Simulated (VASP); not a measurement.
An input for the unnamed code (written as the equivalent of a VASP run, and not itself run):

Unnamed-code input:
```yaml
crystal:
  lattice:
    - [1.6477450, -5.4650400, 0.0000000]
    - [1.6477450, 5.4650400, 0.0000000]
    - [0.0000000, 0.0000000, 4.5436400]
  atoms:
    - { symbol: P, position: [0.4078380, 0.6009420, 0.9115140] }
    - { symbol: P, position: [0.5938190, 0.4019110, 0.0911780] }
    - { symbol: P, position: [0.1047240, 0.9117750, 0.4151170] }
    - { symbol: P, position: [0.8936190, 0.0853720, 0.5821910] }
kpoints:
  mp_grid: { grid: [7, 7, 5] }
hamiltonian:
  xc: pbe
  pseudopotentials: { kind: paw }
scf:
  occupations: { method: fermi_dirac, width: 0.1 }
  max_iter: 100
output: { forces: true, stress: true, eigenvalues: true }
```

**Question.** Translate this input to VASP (INCAR, KPOINTS, POSCAR, choice of POTCAR).

**Answer.** This is not unique; one that fits is 
**INCAR**
```
SIGMA = 0.1
LREAL = F   ! projection in real space or not
PREC = Accurate
LCHARG = F
ISMEAR = -1
ENCUT = 300   ! plane-wave cut-off (eV)
GGA = PE
ALGO = Normal   ! blocked Davidson
SYSTEM = P
LASPH = T
NELM = 100
EDIFF = 1E-6   ! SCF stop (eV)
LWAVE = F
ISIF = 2   ! forces and stress, cell fixed
```

### POSCAR
```
P
1.0
  1.6477450000  -5.4650400000   0.0000000000
  1.6477450000   5.4650400000   0.0000000000
  0.0000000000   0.0000000000   4.5436400000
P
4
Cartesian
  1.6622122011   1.0553210842   4.1415914710
  1.6407091288  -1.0487848963   0.4142800079
  1.6749311448   4.4105659970   1.8861422059
  1.6131275253  -4.4171021849   2.6452663152
```

**KPOINTS**
```
Automatic mesh
0
Gamma
7 7 5
0 0 0
```

POTCAR, in this order: P (PBE.64 set). Program: vasp_std.

The two are equivalent in intent, not identical: each code has its own PAW files, so the cut-off isn't converted (ENCUT is set for VASP's; basis.ecutwfc is left out, and the unnamed code then takes the one that its files recommend); the unnamed code stops its SCF on the density residual and VASP on the energy change (EDIFF).

The structure comes from a computed database's P entry; how it stands against other phases isn't given here. The cell was not relaxed at this level, atoms are displaced from their ideal sites.
